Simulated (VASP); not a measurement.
# CS: screened Coulomb integrals of an active space by constrained RPA

CS, molecule in box, 2 atoms in the cell. PBE, constrained RPA for the effective Coulomb interaction; PAW potentials C_GW, S_GW (PBE set).

Room added around the molecule (Å): 8; Target states: HOMO-2 to LUMO+1; Empty bands asked for: 183; Cutoff of the response function (eV): 80.

## Input

INCAR.step1:
```
SYSTEM = CS
ALGO = Normal
EDIFF = 1E-7
ENCUT = 420
GGA = PE
ISMEAR = -1
LASPH = .TRUE.
LCHARG = .FALSE.
LWAVE = .TRUE.
NELM = 150
PREC = Accurate
SIGMA = 0.02
```

INCAR.step2, as INCAR.step1 but for:
```
- NELM = 150
+ LOPTICS = .TRUE.
+ NBANDS = 188
+ NELM = 40
+ NELMIN = 12
```

INCAR.step3:
```
ALGO = CRPA
ENCUT = 420
ENCUTGW = 80
GGA = PE
ISMEAR = -1
LASPH = T
LCHARG = F
LOCALIZED_BASIS = BLOCH
LWAVE = F
NBANDS = 188
NCRPA_BANDS = 3 4 5 6 7
NTARGET_STATES = 3 4 5 6 7
PREC = Accurate
PRECFOCK = Fast
SIGMA = 0.02
```

KPOINTS:
```
k-points
0
Gamma
  1 1 1
```

POSCAR:
```
CS
1.0
    8.0000000000      0.0000000000      0.0000000000
    0.0000000000      8.0000000000      0.0000000000
    0.0000000000      0.0000000000      9.5300000000
C S
1 1
Direct
    0.5000000000      0.5000000000      0.4194679400
    0.5000000000      0.5000000000      0.5805320600
```

Commands (each step's output is kept before the next begins):
```
cat potpaw_PBE.64/C_GW/POTCAR potpaw_PBE.64/S_GW/POTCAR > POTCAR
cp INCAR.step1 INCAR
mpirun -np 4 vasp_std > vasp.out
cp INCAR.step2 INCAR
mpirun -np 4 vasp_std > vasp.out
cp INCAR.step3 INCAR
mpirun -np 4 vasp_std > vasp.out
```

## Result

- Screened Coulomb integral, mean over all pairs of target states (eV): 8.56
- Bare Coulomb integral, mean over all pairs (eV): 10.70

Target levels:

| Band | Energy (eV) | Occupation |
|---|---|---|
| 3 | -8.45 | 1.00 |
| 4 | -8.45 | 1.00 |
| 5 | -6.91 | 1.00 |
| 6 | -2.94 | 0.00 |
| 7 | -2.94 | 0.00 |

Screened density-density integrals (eV):

| Band | 3 | 4 | 5 | 6 | 7 |
|---|---|---|---|---|---|
| 3 | 9.40 | 8.55 | 7.96 | 8.65 | 8.12 |
| 4 | 8.55 | 9.40 | 7.96 | 8.12 | 8.65 |
| 5 | 7.96 | 7.96 | 10.47 | 8.56 | 8.56 |
| 6 | 8.65 | 8.12 | 8.56 | 8.91 | 8.30 |
| 7 | 8.12 | 8.65 | 8.56 | 8.30 | 8.91 |

Screened exchange integrals (eV):

| Band | 3 | 4 | 5 | 6 | 7 |
|---|---|---|---|---|---|
| 3 | 9.40 | 0.42 | 0.31 | 1.56 | 0.36 |
| 4 | 0.42 | 9.40 | 0.31 | 0.36 | 1.56 |
| 5 | 0.31 | 0.31 | 10.47 | 0.70 | 0.70 |
| 6 | 1.56 | 0.36 | 0.70 | 8.91 | 0.47 |
| 7 | 0.36 | 1.56 | 0.70 | 0.47 | 8.91 |

Bare density-density integrals (eV):

| Band | 3 | 4 | 5 | 6 | 7 |
|---|---|---|---|---|---|
| 3 | 11.91 | 10.88 | 9.75 | 10.60 | 9.97 |
| 4 | 10.88 | 11.91 | 9.75 | 9.97 | 10.60 |
| 5 | 9.75 | 9.75 | 13.99 | 10.97 | 10.97 |
| 6 | 10.60 | 9.97 | 10.97 | 11.02 | 10.33 |
| 7 | 9.97 | 10.60 | 10.97 | 10.33 | 11.02 |

Limits: bands 3 and 4 have equal energies; bands 6 and 7 have equal energies, and equal levels are mixed arbitrarily, so single integrals with them aren't fixed.

VASP 6.6.1 took 21 s on 4 cores (Intel Xeon 6975P-C (Granite Rapids)), a shared host.
